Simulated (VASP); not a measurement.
# Sc5Al3Fe3Co9 in VASP: a series of runs, part 2 of 3

VASP 6.6.1.

### Step 4. Single point, PBE

The input, INCAR:

```
  PREC = Accurate
  ENCUT = 520
  EDIFF = 1E-6
  ISMEAR = -1
  SIGMA = 0.2077
  LREAL = Auto
  LASPH = True
  NELM = 100
  ALGO = Normal
  ISIF = 2
  LWAVE = False
  LCHARG = True
  GGA = PE
  LELF = True
  LVHAR = True
  NBANDS = 100
  ISYM = 0
```

The input, KPOINTS:

```
Automatic mesh
0
Gamma
  1 1 1
  0.25 0.25 0.25
```

The input, POSCAR:

```
Sc5Al3Fe3Co9
1.0
    6.7732930000      0.1414810000     -0.1319230000
    0.1414810000      6.2815280000      0.1206830000
   -0.1319230000      0.1206830000      7.0232830000
Co Sc Al Fe
9 5 3 3
Direct
    0.5723470351      0.1841592921      0.1802658162
    0.8041366646      0.5778153091      0.1060704284
    1.1411054039      0.4750686899      0.9512855076
    0.4563483554      0.1072520804      0.5774751411
    0.7236791620      0.2046148988      0.4633621322
    0.2661124386      0.7438277346      0.6537905405
    0.8681886419      0.2338973555      0.1460024629
    0.3594520847      0.8999663707      0.2850559141
    1.0632186348      0.8858204683      0.0577769001
    0.5804560938      0.4063513344      0.8426141750
    0.3799880675      0.7178984553      0.0252534358
    0.8930109094      0.7453951749      0.6921294717
    0.1312342925      0.5526835847      0.3063267290
    0.5401377624      0.5729180064      0.4401305102
    0.0537251896     -0.0319343861      0.3882290555
    0.9072867330      0.2364503423      0.7888246068
    0.2685399665      0.1615781894     -0.0091332134
    0.2113053210      0.2351549244      0.6604747139
    0.6327520791      1.0398983849      0.8558105228
    0.7114749989      0.9102293129      0.2769477910
```

Potentials or basis: VASP PAW PBE potentials, release 64 (Co, Sc_sv, Al, Fe).

Launch:

```console
> cat potpaw_PBE.64/Co/POTCAR potpaw_PBE.64/Sc_sv/POTCAR potpaw_PBE.64/Al/POTCAR potpaw_PBE.64/Fe/POTCAR > POTCAR
> mpirun -np 1 vasp_std > vasp.out
```

OUTCAR:

```text
PREC = Accurate
   ENCUT = 520
   EDIFF = 1E-6
   ISMEAR = -1
   LREAL = Auto
   LASPH = True
   NELM = 100
   ISIF = 2
   GGA = PE
   ISYM = 0

 ion  position               nearest neighbor table
   1  0.572  0.184  0.180-  20 2.01   7 2.06   5 2.21  17 2.42   8 2.45  19 2.52  10 2.71   4 2.96
                             2 3.03  14 3.11
   2  0.804  0.578  0.106-   7 2.19  20 2.51  13 2.58   3 2.63  10 2.64   9 2.69  11 3.00  14 3.00
                             1 3.03  12 3.15  16 3.22
   3  0.141  0.475  0.951-  17 2.12  11 2.33  16 2.50  13 2.56  18 2.63   2 2.63   9 2.75   7 2.81
                             6 2.82  12 2.89  10 3.12
   4  0.456  0.107  0.577-  18 1.93   5 2.11  19 2.27   8 2.55   6 2.72  10 2.82   1 2.96  20 3.04
                            14 3.13  15 3.16  17 3.24
   5  0.724  0.205  0.463-   4 2.11   1 2.21  20 2.31   7 2.47  14 2.58  16 2.58  15 2.71  19 3.01
                            10 3.16
   6  0.266  0.744  0.654-  12 2.55  15 2.64  14 2.65  11 2.69   4 2.72   3 2.82   8 2.84  13 2.89
                            18 3.10  10 3.16
   7  0.868  0.234  0.146-   1 2.06   2 2.19   5 2.47  20 2.50  16 2.53  15 2.59   9 2.61   3 2.81
                            19 2.88  13 2.96  10 2.98  17 2.98
   8  0.359  0.900  0.285-  11 2.19  15 2.25  20 2.39   1 2.45   9 2.52  14 2.54   4 2.55  17 2.63
                            13 2.73   6 2.84
   9  0.063  0.886  0.058-  17 2.31  11 2.37  15 2.40   8 2.52   7 2.61   2 2.69  13 2.69   3 2.75
                            20 2.89  12 2.96  16 2.98
  10  0.580  0.406  0.843-  19 2.31  16 2.47   2 2.64   1 2.71  11 2.72   4 2.82  17 2.87   7 2.98
                            14 2.98  18 3.02   3 3.12   5 3.16   6 3.16  12 3.25
  11  0.380  0.718  0.025-   8 2.19   3 2.33   9 2.37   6 2.69  10 2.72  13 2.84  17 2.86  19 2.95
                             2 3.00  20 3.12  14 3.16
  12  0.893  0.745  0.692-   6 2.55  15 2.79  19 2.81   3 2.89   9 2.96   2 3.15  14 3.17  16 3.19
                            20 3.24  16 3.24  10 3.25
  13  0.131  0.553  0.306-   3 2.56   2 2.58   9 2.69  15 2.73   8 2.73  11 2.84   6 2.89  14 2.90
                             7 2.96  18 3.15
  14  0.540  0.573  0.440-   8 2.54   5 2.58   6 2.65  20 2.70  13 2.90  10 2.98   2 3.00   1 3.11
                             4 3.13  11 3.16  12 3.17
  15  0.054  0.968  0.388-   8 2.25   9 2.40  20 2.47   7 2.59   6 2.64   5 2.71  13 2.73  12 2.79
                            18 2.80   4 3.16
  16  0.907  0.236  0.789-  18 2.28  19 2.33  10 2.47   3 2.50   7 2.53   5 2.58  17 2.80   9 2.98
                            12 3.19   2 3.22  12 3.24
  17  0.269  0.162  0.991-   3 2.12   9 2.31  18 2.36   1 2.42   8 2.63  19 2.76  16 2.80  11 2.86
                            10 2.87   7 2.98   4 3.24
  18  0.211  0.235  0.660-   4 1.93  16 2.28  17 2.36   3 2.63  15 2.80  10 3.02   6 3.10  13 3.15

  19  0.633  0.040  0.856-   4 2.27  10 2.31  16 2.33   1 2.52  17 2.76  12 2.81   7 2.88  11 2.95
                             5 3.01  20 3.06
  20  0.711  0.910  0.277-   1 2.01   5 2.31   8 2.39  15 2.47   7 2.50   2 2.51  14 2.70   9 2.89
                             4 3.04  19 3.06  11 3.12  12 3.24

IMPORTANT INFORMATION: All symmetrisations will be switched off!
NOSYMM: (Re-)initialisation of all symmetry stuff for point group C_1.

----------------------------------------------------------------------------------------

                                     Primitive cell

  volume of cell :     298.4640

  direct lattice vectors                    reciprocal lattice vectors
     6.773293000  0.141481000 -0.131923000     0.147764522 -0.003382593  0.002833683
     0.141481000  6.281528000  0.120683000    -0.003382593  0.159326941 -0.002801296
    -0.131923000  0.120683000  7.023283000     0.002833683 -0.002801296  0.142484917

  length of vectors
     6.776054797  6.284280012  7.025558495     0.147830395  0.159387463  0.142540621

  position of ions in fractional coordinates (direct lattice)
     0.572347035  0.184159292  0.180265816
[... 80 lines left out ...]
 SYSTEM =  unknown system
   PREC   = accura    normal or accurate (medium, high low for compatibility)
   ISTART =      0    job   : 0-new  1-cont  2-samecut
   ICHARG =      2    charge: 1-file 2-atom 10-const
   ISPIN  =      1    spin polarized calculation?
   LNONCOLLINEAR =      F non collinear calculations
   LSORBIT =      F    spin-orbit coupling
   LASPH  =      T    aspherical Exc in radial PAW
   ENCUT  =  520.0 eV  38.22 Ry    6.18 a.u.  12.60 11.68 13.06*2*pi/ulx,y,z
   NELM   =    100;   NELMIN=  2; NELMDL= -5     # of ELM steps
   EDIFF  = 0.1E-05   stopping-criterion for ELM
   LREAL  =      T    real-space projection
   EDIFFG = 0.1E-04   stopping-criterion for IOM
   NSW    =      0    number of steps for IOM
   IBRION =     -1    ionic relax: 0-MD 1-quasi-New 2-CG
   NFREE  =      0    steps in history (QN), initial steepest desc. (CG)
   ISIF   =      2    stress and relaxation
   ISYM   =      0    0-nonsym 1-usesym 2-fastsym
   POTIM  = 0.5000    time-step for ionic-motion
   TEBEG  =    0.0;   TEEND  =   0.0 temperature during run
   PSTRESS=    0.0 pullay stress
   NELECT =     169.0000    total number of electrons
   NUPDOWN=      -1.0000    fix difference up-down
   EMIN   =  10.00;   EMAX   =-10.00  energy-range for DOS
   EFERMI =   0.00;   METHOD = LEGACY
   ISMEAR =    -1;   SIGMA  =   0.21  broadening in eV -4-tet -1-fermi 0-gaus
   EFERMI_NEDOS =   21; number of points for ismear=-14 and -15
   IALGO  =     38    algorithm
   IMIX   =      4    mixing-type and parameters
     AMIX     =   0.40;   BMIX     =  1.00
     AMIX_MAG =   1.60;   BMIX_MAG =  1.00
  volume/ion in A,a.u.               =      14.92       100.71
  Fermi-wavevector in a.u.,A,eV,Ry     =   1.354378  2.559403 24.957693  1.834339
  Thomas-Fermi vector in A             =   2.481554
   LORBIT       =      0    0 simple, 1 ext, 2 COOP (PROOUT), +10 PAW based schemes
   GGA     = PE    functional components
   LHFCALC =     F    Hartree Fock is set to
   AEXX    =    0.0000 exact exchange contribution
   IVDW    =     0    specifies the selected vdW correction
   LEPSILON=     F    determine dielectric tensor
   LRPA    =     F    only Hartree local field effects (RPA)
 non-spin polarized calculation
  energy-cutoff  :      520.00
  volume of cell :      298.46
 maximum number of plane-waves:      8036
 NGX is ok and might be reduce to    50
   NGX = 25   NGY = 23   NGZ = 27

 number of electron     168.9999992 magnetization

 Free energy of the ion-electron system (eV)
  ---------------------------------------------------
  ext. energy  EPLUGINS =         0.00000000
  ---------------------------------------------------
  free energy    TOTEN  =      -126.01661639 eV

  energy without entropy =     -121.90844093  energy(sigma->0) =     -123.96252866

 E-fermi :   6.5617     XC(G=0): -11.4608

 val. band max:        6.5566349386   @ k =   0.2500   0.2500   0.2500
 cond. band min:       6.5875266829   @ k =   0.2500   0.2500   0.2500
 fundamental gap:      0.0308917442
 Fermi energy:         6.5617396026

 k-point     1 :       0.2500    0.2500    0.2500
  band No.  band energies     occupation
      1     -42.9169      2.00000
      2     -42.6283      2.00000
      3     -42.5864      2.00000
      4     -42.2113      2.00000
      5     -41.8568      2.00000
      6     -21.6428      2.00000
[... 88 lines left out ...]
     95       7.4103      0.03308
     96       7.5199      0.01964
 [bands above 96 left out]

------------------------ aborting loop because EDIFF is reached ----------------------------------------

  FORCE on cell =-STRESS in cart. coord.  units (eV):
  Direction    XX          YY          ZZ          XY          YZ          ZX
  --------------------------------------------------------------------------------------
  -------------------------------------------------------------------------------------
  Total       21.6837491      3.9966012     -0.3170169     -3.2495763      1.3058637     -2.9493052
  in kB      116.4000207     21.4540603     -1.7017707    -17.4439737      7.0099758    -15.8320957
  external PRESSURE =      45.3841034 kB  Pullay stress =       0.0000000 kB

 VOLUME and BASIS-vectors are now :
 -----------------------------------------------------------------------------
  energy-cutoff  :      520.00
  volume of cell :      298.46
      direct lattice vectors                 reciprocal lattice vectors
     6.773293000  0.141481000 -0.131923000     0.147764522 -0.003382593  0.002833683
     0.141481000  6.281528000  0.120683000    -0.003382593  0.159326941 -0.002801296
    -0.131923000  0.120683000  7.023283000     0.002833683 -0.002801296  0.142484917

 POSITION                                       TOTAL-FORCE (eV/Angst)
 -----------------------------------------------------------------------------------
      3.87895      1.25953      1.21278        -4.357059      2.363847     -0.696880
      5.51441      3.75613      0.70861        -0.209368      1.320810     -0.165525
      0.89746      3.11893      6.71987        -2.124067      1.711092     -1.549420
      3.02997      0.80796      4.00851         0.855258     -2.523452     -0.897493
      4.86951      1.44360      3.18355         2.674879      1.037983      1.839873
      1.82144      4.78893      4.64642         0.035065      0.345457     -0.655774
[... 12 lines left out ...]
      4.17856      0.44343      5.93194         0.272154     -1.491520      0.904570
      4.91127      5.85171      1.96107         1.917537     -3.333096     -0.435201
 -----------------------------------------------------------------------------------
    total drift:                               -0.005034      0.004494      0.003077

  FREE ENERGIE OF THE ION-ELECTRON SYSTEM (eV)
  ---------------------------------------------------
  free  energy   TOTEN  =      -126.0166163920 eV

  energy  without entropy=     -121.9084409321  energy(sigma->0) =     -123.96252866
```

It took 5.6 min on 1 thread of Intel Xeon Platinum 8488C (Sapphire Rapids), shared host; peak memory 0.36 GiB.

Results:

```yaml
Free_energy: -126.0166 eV
Pressure: 4.5 GPa
Largest_force: 5.006 eV/Å
Band_gap_on_the_k_mesh: zero (an odd number of electrons rules out a gap without spin polarisation)
```

Forces on the atoms (eV/Å):
```
Co  -4.357  2.364 -0.697
Co  -0.209  1.321 -0.166
Co  -2.124  1.711 -1.549
Co   0.855 -2.523 -0.897
Co   2.675  1.038  1.840
Co   0.035  0.345 -0.656
Co   2.855 -0.781 -0.884
Co   0.635  1.188  1.453
Co  -2.594 -0.619 -0.308
Sc  -2.102  0.679  0.096
Sc   2.453  0.596 -1.581
Sc   0.199  0.202  1.065
Sc  -1.699 -1.721  0.973
Sc   0.644 -0.241 -0.314
Al  -0.582  1.852  0.937
Al   1.359 -0.914 -0.040
Al   0.855 -1.756  0.922
Fe  -1.087  2.083 -0.663
Fe   0.272 -1.492  0.905
Fe   1.918 -3.333 -0.435
```

Levels at points of the mesh, in eV from the Fermi level:
```tsv
k point	band 82	band 83	band 84	band 85	band 86	band 87	band 88	band 89
(0.25, 0.25, 0.25)	-0.24	-0.15	-0.10	-0.01	0.03	0.11	0.17	0.24
```

Caveat: the k points lie up to 1.00 Å⁻¹ apart, too coarse for converged energies and pressures of a metal; atoms lie so close that the PAW spheres overlap strongly, which falsifies energies and pressures; the atoms stand as in a frame of molecular dynamics; the run has no spin polarisation. Spin polarisation is off, so any magnetic state and its effect on volume and gap are missing.

### Step 5. Single point, PBE

The input, INCAR:

```
SYSTEM = Sc5Al3Fe3Co9
  PREC = Accurate
  ENCUT = 520
  EDIFF = 1E-6
  ISMEAR = -1
  SIGMA = 0.0827
  LREAL = Auto
  LASPH = .True.
  NELM = 60
  ALGO = Normal
  ISIF = 2
  LWAVE = .False.
  LCHARG = .True.
  GGA = PE
  LELF = .True.
  LVHAR = .True.
  NBANDS = 100
  ISYM = 0
```

KPOINTS is that of step 4.

The input, POSCAR:

```
Sc5Al3Fe3Co9
1.0
    6.7732930000      0.1414810000     -0.1319230000
    0.1414810000      6.2815280000      0.1206830000
   -0.1319230000      0.1206830000      7.0232830000
Co Sc Al Fe
9 5 3 3
Direct
    0.5167203103      0.2104819494      0.2452510742
    0.7986838811      0.5771568501      0.1151404199
    0.2013032799      0.4706590446      0.9111179184
    0.4642547667      0.0824852072      0.5412828045
    0.7828539962      0.2612593377      0.4834996521
    0.2661664341      0.7325942513      0.5614063683
    0.8713777895      0.1999060574      0.0898477976
    0.3600099277      0.8681327530      0.2844993893
    0.0236889851      0.8625634879      0.0272263516
    0.5487024317      0.3107225065      0.8456195695
    0.4295573958      0.7476212237      0.9393381027
    0.9223185669      0.6787455906      0.7478187876
    0.1412455114      0.5136410136      0.2678507748
    0.5753960072      0.5685134710      0.4076059666
    0.0532970431     -0.0001211877      0.3889340257
    0.9907358936      0.1924652329      0.7571815872
    0.2260373850      0.1587649466      0.0709175894
    0.2946187479      0.3525578196      0.5725183299
    0.7259303793      0.9521208937      0.7970268474
    0.7449725023      0.8928008585      0.2160532505
```

Launch:

```console
> cat potpaw_PBE.64/Co/POTCAR potpaw_PBE.64/Sc_sv/POTCAR potpaw_PBE.64/Al/POTCAR potpaw_PBE.64/Fe/POTCAR > POTCAR
> mpirun -np 1 vasp_std > vasp.out
```

Wall time 4.6 min (1 thread of Intel Xeon Platinum 8488C (Sapphire Rapids), shared host); peak memory 0.35 GiB.

The run converged. Its results:

```yaml
Free_energy: -127.8582 eV
Pressure: -0.5 GPa
Largest_force: 2.432 eV/Å
Band_gap_on_the_k_mesh: zero (an odd number of electrons rules out a gap without spin polarisation)
```

Forces in eV/Å, atoms in the order of the input:
```
Co   0.711  0.301 -1.160
Co  -0.437 -1.134 -1.178
Co  -0.853  0.438 -1.083
Co   1.113 -1.903  0.480
Co   0.101 -1.343 -0.396
Co   0.233 -0.619  1.552
Co  -0.516  0.565  0.798
Co   0.233  1.128 -0.550
Co   0.626 -0.525  0.696
Sc   1.216 -0.368  0.143
Sc   0.415  1.486  0.277
Sc   0.477 -1.460 -1.885
Sc  -1.006  0.924  0.469
Sc   0.603  0.222  0.500
Al  -0.728  0.405  0.394
Al   0.707  0.120 -0.029
Al   0.298 -1.568 -0.111
Fe  -1.518  0.439  0.661
Fe  -0.770  1.388  0.665
Fe  -0.904  1.504 -0.243
```

Stress tensor (GPa, compression positive):
```
 0.27 -1.27  1.60
-1.27  1.40  1.99
 1.60  1.99 -3.14
```

Levels at points of the mesh, in eV from the Fermi level:
| k point | band 83 | band 84 | band 85 | band 86 | band 87 | band 88 |
| --- | --- | --- | --- | --- | --- | --- |
| (0.25, 0.25, 0.25) | -0.17 | -0.05 | 0.00 | 0.04 | 0.15 | 0.19 |

Caveat: the k points lie up to 1.00 Å⁻¹ apart, too coarse for converged energies and pressures of a metal; the atoms stand as in a frame of molecular dynamics; the run has no spin polarisation. Spin polarisation is off, so any magnetic state and its effect on volume and gap are missing.

(Part 2 of 3 ends here.)
